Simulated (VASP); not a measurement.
```
MoSSe
1.0
    3.24781     0.00000     0.00000
   -1.62390     2.81268     0.00000
    0.00000     0.00000    22.07924
Mo Se S
2 2 2
Direct
  0.33333   0.66667   0.14643
  0.66667   0.33333   0.45545
  0.33333   0.66667   0.53226
  0.33333   0.66667   0.37861
  0.66667   0.33333   0.07662
  0.66667   0.33333   0.21623
```

All values below come from PBE GGA, VASP's PBE PAW potentials (set 64) (plane waves; VASP 6.6.1). Run with 400 eV cut-off, Gaussian smearing of 0.050 eV, potentials Mo_sv Se S.

The cell holds a wide vacuum, so values per volume refer to the whole cell.

Q: Give the energies of bands 17 to 30 at the high-symmetry points, in eV from the valence-band maximum.

A: 
```json
[
 {"band": "17", "Γ": "-2.54", "M": "-4.68", "K": "-4.64", "A": "-2.54", "L": "-4.68", "H": "-4.64"},
 {"band": "18", "Γ": "-2.34", "M": "-3.89", "K": "-4.26", "A": "-2.34", "L": "-3.89", "H": "-4.26"},
 {"band": "19", "Γ": "-2.34", "M": "-3.88", "K": "-4.09", "A": "-2.34", "L": "-3.88", "H": "-4.09"},
 {"band": "20", "Γ": "-2.01", "M": "-2.70", "K": "-3.51", "A": "-2.01", "L": "-2.70", "H": "-3.51"},
 {"band": "21", "Γ": "-2.01", "M": "-2.42", "K": "-3.34", "A": "-2.01", "L": "-2.42", "H": "-3.34"},
 {"band": "22", "Γ": "-1.82", "M": "-2.10", "K": "-3.12", "A": "-1.82", "L": "-2.10", "H": "-3.12"},
 {"band": "23", "Γ": "-1.00", "M": "-1.85", "K": "-2.69", "A": "-1.00", "L": "-1.85", "H": "-2.69"},
 {"band": "24", "Γ": "-1.00", "M": "-1.29", "K": "-2.28", "A": "-1.00", "L": "-1.29", "H": "-2.28"},
 {"band": "25", "Γ": "-0.65", "M": "-0.78", "K": "-0.77", "A": "-0.64", "L": "-0.78", "H": "-0.77"},
 {"band": "26", "Γ": "-0.25", "M": "-0.50", "K": "0.00", "A": "-0.25", "L": "-0.50", "H": "0.00"},
 {"band": "27", "Γ": "1.91", "M": "1.32", "K": "0.71", "A": "1.91", "L": "1.32", "H": "0.71"},
 {"band": "28", "Γ": "1.91", "M": "1.83", "K": "1.68", "A": "1.91", "L": "1.83", "H": "1.68"},
 {"band": "29", "Γ": "2.20", "M": "2.08", "K": "2.30", "A": "2.20", "L": "2.08", "H": "2.30"},
 {"band": "30", "Γ": "2.20", "M": "2.42", "K": "2.57", "A": "2.20", "L": "2.42", "H": "2.57"}
]
```

The gap is direct, 0.71 eV, from the valence maximum at H to the conduction minimum at H.

The cell is a sheet with vacuum, built from a database entry that may be metastable or hypothetical.
